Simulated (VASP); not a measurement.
# Hf3As (Pm-3m) in VASP: a series of runs, part 2 of 2

VASP 6.6.1.

### 3 Single point, r2SCAN

This run uses another cell than the first one, of 19.54 Å³/atom.

Input file POSCAR:

```
Hf3As
1.0
    4.2756007743      0.0000000000      0.0000000000
    0.0000000000      4.2756007743      0.0000000000
    0.0000000000      0.0000000000      4.2756007743
Hf As
3 1
Direct
    0.0000000000      0.5000000000      0.5000000000
    0.5000000000      0.0000000000      0.5000000000
    0.5000000000      0.5000000000      0.0000000000
    0.0000000000      0.0000000000      0.0000000000
```

Input file INCAR.step1:

```
SYSTEM = Hf3As
PREC = Accurate ; ENCUT = 520
ISMEAR = 0 ; SIGMA = 0.1
LREAL = .FALSE. ; LASPH = .TRUE.
NELM = 80 ; NBANDS = 26
GGA = PE ; ALGO = Normal
EDIFF = 1E-4 ; LWAVE = .TRUE.
LCHARG = .FALSE.
```

Input file INCAR.step2:

```
SYSTEM = Hf3As
PREC = Accurate ; ENCUT = 520
EDIFF = 1E-7 ; ISMEAR = 0
SIGMA = 0.1 ; LREAL = .FALSE.
LASPH = .TRUE. ; NELM = 80
ALGO = Normal ; ISIF = 2
LWAVE = .FALSE. ; LCHARG = .FALSE.
METAGGA = R2SCAN ; LMIXTAU = .TRUE.
NBANDS = 26 ; ISTART = 1
```

Input file KPOINTS:

```
Automatic mesh
0
G
  12 12 12
  0 0 0
```

Potentials or basis: VASP PAW PBE potentials, release 64 (Hf_pv, As).

Launch:

```sh
cat potpaw_PBE.64/Hf_pv/POTCAR potpaw_PBE.64/As/POTCAR > POTCAR
cp INCAR.step1 INCAR
mpirun -np 1 vasp_std > vasp.out
cp INCAR.step2 INCAR
mpirun -np 1 vasp_std > vasp.out
```

OUTCAR:

```text
SYSTEM = Hf3As
   PREC = Accurate
   ENCUT = 520
   EDIFF = 1E-7
   ISMEAR = 0
   LREAL = .FALSE.
   LASPH = .TRUE.
   NELM = 80
   ISIF = 2
   METAGGA = R2SCAN
   ISTART = 1

 ion  position               nearest neighbor table
   1  0.000  0.500  0.500-   2 3.02   3 3.02   4 3.02   3 3.02   4 3.02   2 3.02   4 3.02   4 3.02
                             2 3.02   3 3.02   3 3.02   2 3.02
   2  0.500  0.000  0.500-   1 3.02   3 3.02   4 3.02   3 3.02   4 3.02   1 3.02   3 3.02   3 3.02
                             1 3.02   4 3.02   4 3.02   1 3.02
   3  0.500  0.500  0.000-   1 3.02   2 3.02   4 3.02   1 3.02   2 3.02   2 3.02   4 3.02   2 3.02
                             1 3.02   4 3.02   1 3.02   4 3.02
   4  0.000  0.000  0.000-   1 3.02   2 3.02   3 3.02   1 3.02   2 3.02   1 3.02   3 3.02   1 3.02
                             2 3.02   3 3.02   2 3.02   3 3.02

  LATTYP: Found a simple cubic cell.
 ALAT       =     4.2756007743

  Lattice vectors:

 A1 = (   4.2756007743,   0.0000000000,   0.0000000000)
 A2 = (   0.0000000000,   4.2756007743,   0.0000000000)
 A3 = (   0.0000000000,   0.0000000000,   4.2756007743)

Analysis of symmetry for initial positions (statically):
=====================================================================
 Subroutine PRICEL returns:
 Original cell was already a primitive cell.

 Routine SETGRP: Setting up the symmetry group for a
 simple cubic supercell.

 Subroutine GETGRP returns: Found 48 space group operations
 (whereof 48 operations were pure point group operations)
 out of a pool of 48 trial point group operations.

The static configuration has the point symmetry O_h .

Analysis of symmetry for dynamics (positions and initial velocities):
=====================================================================
 Subroutine PRICEL returns:
 Original cell was already a primitive cell.

 Routine SETGRP: Setting up the symmetry group for a
 simple cubic supercell.

 Subroutine GETGRP returns: Found 48 space group operations
 (whereof 48 operations were pure point group operations)
 out of a pool of 48 trial point group operations.

The dynamic configuration has the point symmetry O_h .

 Subroutine INISYM returns: Found 48 space group operations
 (whereof 48 operations are pure point group operations),
 and found     1 'primitive' translations

----------------------------------------------------------------------------------------

                                     Primitive cell

  volume of cell :      78.1612

  direct lattice vectors                    reciprocal lattice vectors
     4.275600774  0.000000000  0.000000000     0.233885260  0.000000000  0.000000000
     0.000000000  4.275600774  0.000000000     0.000000000  0.233885260  0.000000000
     0.000000000  0.000000000  4.275600774     0.000000000  0.000000000  0.233885260

  length of vectors
     4.275600774  4.275600774  4.275600774     0.233885260  0.233885260  0.233885260

  position of ions in fractional coordinates (direct lattice)
     0.000000000  0.500000000  0.500000000
     0.500000000  0.000000000  0.500000000
     0.500000000  0.500000000  0.000000000
     0.000000000  0.000000000  0.000000000

  ion indices of the primitive-cell ions
   primitive index   ion index
                 1           1
                 2           2
                 3           3
                 4           4
[... 28 lines left out ...]
            Coordinates               Weight
  0.000000  0.000000  0.000000      1.000000
  0.083333  0.000000  0.000000      6.000000
  0.166667  0.000000  0.000000      6.000000
  0.250000  0.000000  0.000000      6.000000
  0.333333  0.000000  0.000000      6.000000
  0.416667  0.000000  0.000000      6.000000
[... 16 lines left out ...]
  0.333333  0.333333  0.000000     12.000000
  0.416667  0.333333  0.000000     24.000000
 [... further k-points ...]
   k-points           NKPTS =     84   k-points in BZ     NKDIM =     84   number of bands    NBANDS=     26
   number of dos      NEDOS =    301   number of ions     NIONS =      4
   total plane-waves  NPLWV =  32768
   dimension x,y,z NGX =    32 NGY =   32 NGZ =   32
   dimension x,y,z NGXF=    64 NGYF=   64 NGZF=   64
   ions per type =               3   1
   NGX,Y,Z   is equivalent  to a cutoff of  12.44, 12.44, 12.44 a.u.
   NGXF,Y,Z  is equivalent  to a cutoff of  24.88, 24.88, 24.88 a.u.
 SYSTEM =  Hf3As
   PREC   = accura    normal or accurate (medium, high low for compatibility)
   ISTART =      1    job   : 0-new  1-cont  2-samecut
   ICHARG =      0    charge: 1-file 2-atom 10-const
   ISPIN  =      1    spin polarized calculation?
   LNONCOLLINEAR =      F non collinear calculations
   LSORBIT =      F    spin-orbit coupling
   LASPH  =      T    aspherical Exc in radial PAW
   ENCUT  =  520.0 eV  38.22 Ry    6.18 a.u.   7.95  7.95  7.95*2*pi/ulx,y,z
   NELM   =     80;   NELMIN=  2; NELMDL=  0     # of ELM steps
   EDIFF  = 0.1E-06   stopping-criterion for ELM
   LREAL  =      F    real-space projection
   EDIFFG = 0.1E-05   stopping-criterion for IOM
   NSW    =      0    number of steps for IOM
   IBRION =     -1    ionic relax: 0-MD 1-quasi-New 2-CG
   NFREE  =      0    steps in history (QN), initial steepest desc. (CG)
   ISIF   =      2    stress and relaxation
   ISYM   =      2    0-nonsym 1-usesym 2-fastsym
   POTIM  = 0.5000    time-step for ionic-motion
   TEBEG  =    0.0;   TEEND  =   0.0 temperature during run
   PSTRESS=    0.0 pullay stress
   NELECT =      35.0000    total number of electrons
   NUPDOWN=      -1.0000    fix difference up-down
   EMIN   =  10.00;   EMAX   =-10.00  energy-range for DOS
   EFERMI =   0.00;   METHOD = LEGACY
   ISMEAR =     0;   SIGMA  =   0.10  broadening in eV -4-tet -1-fermi 0-gaus
   EFERMI_NEDOS =   21; number of points for ismear=-14 and -15
   IALGO  =     38    algorithm
   IMIX   =      4    mixing-type and parameters
     AMIX     =   0.40;   BMIX     =  1.00
     AMIX_MAG =   1.60;   BMIX_MAG =  1.00
  volume/ion in A,a.u.               =      19.54       131.86
  Fermi-wavevector in a.u.,A,eV,Ry     =   1.252469  2.366823 21.343173  1.568679
  Thomas-Fermi vector in A             =   2.386368
   LORBIT       =      0    0 simple, 1 ext, 2 COOP (PROOUT), +10 PAW based schemes
   METAGGA = R2SCAN    functional components
   LHFCALC =     F    Hartree Fock is set to
   AEXX    =    0.0000 exact exchange contribution
   IVDW    =     0    specifies the selected vdW correction
   LEPSILON=     F    determine dielectric tensor
   LRPA    =     F    only Hartree local field effects (RPA)
 non-spin polarized calculation
 Gauss-broadening in eV      SIGMA  =   0.10
  energy-cutoff  :      520.00
  volume of cell :       78.16
 maximum number of plane-waves:      2176
 NGX is ok and might be reduce to    32
   NGX = 15   NGY = 15   NGZ = 15

 number of electron      34.9999997 magnetization

 Free energy of the ion-electron system (eV)
  ---------------------------------------------------
  ext. energy  EPLUGINS =         0.00000000
  ---------------------------------------------------
  free energy    TOTEN  =      -151.31961918 eV

  energy without entropy =     -151.29776400  energy(sigma->0) =     -151.30869159

 E-fermi :   6.1405     XC(G=0): -12.4541

 val. band max:        6.1335133868   @ k =   0.2500   0.2500   0.0833
 cond. band min:       6.1455020377   @ k =   0.4167   0.3333   0.3333
 fundamental gap:      0.0119886508
 Fermi energy:         6.1405188106

 k-point     1 :       0.0000    0.0000    0.0000
  band No.  band energies     occupation
      1     -25.9332      2.00000
      2     -25.9332      2.00000
      3     -25.9332      2.00000
      4     -25.4940      2.00000
      5     -25.4940      2.00000
      6     -25.4940      2.00000
[... 685 lines left out ...]
     25      10.1873      0.00000
     26      10.2354      0.00000

 [... further k-points ...]

------------------------ aborting loop because EDIFF is reached ----------------------------------------

  FORCE on cell =-STRESS in cart. coord.  units (eV):
  Direction    XX          YY          ZZ          XY          YZ          ZX
  --------------------------------------------------------------------------------------
  -------------------------------------------------------------------------------------
  Total       -0.2598165     -0.2598165     -0.2598165      0.0000000     -0.0000000     -0.0000000
  in kB       -5.3258130     -5.3258130     -5.3258130      0.0000000     -0.0000000     -0.0000000
  external PRESSURE =      -5.3258130 kB  Pullay stress =       0.0000000 kB

 VOLUME and BASIS-vectors are now :
 -----------------------------------------------------------------------------
  energy-cutoff  :      520.00
  volume of cell :       78.16
      direct lattice vectors                 reciprocal lattice vectors
     4.275600774  0.000000000  0.000000000     0.233885260  0.000000000  0.000000000
     0.000000000  4.275600774  0.000000000     0.000000000  0.233885260  0.000000000
     0.000000000  0.000000000  4.275600774     0.000000000  0.000000000  0.233885260

 POSITION                                       TOTAL-FORCE (eV/Angst)
 -----------------------------------------------------------------------------------
      0.00000      2.13780      2.13780         0.000000      0.000000      0.000000
      2.13780      0.00000      2.13780         0.000000      0.000000      0.000000
      2.13780      2.13780      0.00000         0.000000      0.000000      0.000000
      0.00000      0.00000      0.00000         0.000000      0.000000      0.000000
 -----------------------------------------------------------------------------------
    total drift:                                0.000000     -0.000000     -0.000000

  FREE ENERGIE OF THE ION-ELECTRON SYSTEM (eV)
  ---------------------------------------------------
  free  energy   TOTEN  =      -151.3196191848 eV

  energy  without entropy=     -151.2977639955  energy(sigma->0) =     -151.30869159
```

Wall time 6.8 min (1 thread of Intel Xeon Platinum 8375C at 2.90GHz (Ice Lake), shared host); peak memory 0.29 GiB.

What came out:

```
Free energy            : -151.3196 eV
Pressure               : -0.5 GPa
Band gap on the k mesh : zero (an odd number of electrons rules out a gap without spin polarisation)
```

Levels at points of the mesh, in eV from the Fermi level:
| k point | band 15 | band 16 | band 17 | band 18 | band 19 | band 20 |
| --- | --- | --- | --- | --- | --- | --- |
| (0.00, 0.00, 0.00) | -2.68 | -2.68 | -2.06 | -2.06 | -2.06 | 0.71 |
| (0.50, 0.00, 0.00) | -1.29 | -0.97 | 0.25 | 0.48 | 0.48 | 0.87 |
| (0.50, 0.50, 0.00) | -0.85 | -0.85 | -0.64 | 0.66 | 0.66 | 1.42 |
| (0.50, 0.50, 0.50) | -3.56 | -3.56 | 0.99 | 0.99 | 0.99 | 1.00 |

Caveat: the PAW data sets were made with another functional, which shifts forces and pressure a little; spin-orbit coupling is left out, which moves the levels of the heavy elements.

The gap in the log of VASP goes by the Fermi energy; the results here count the filled bands.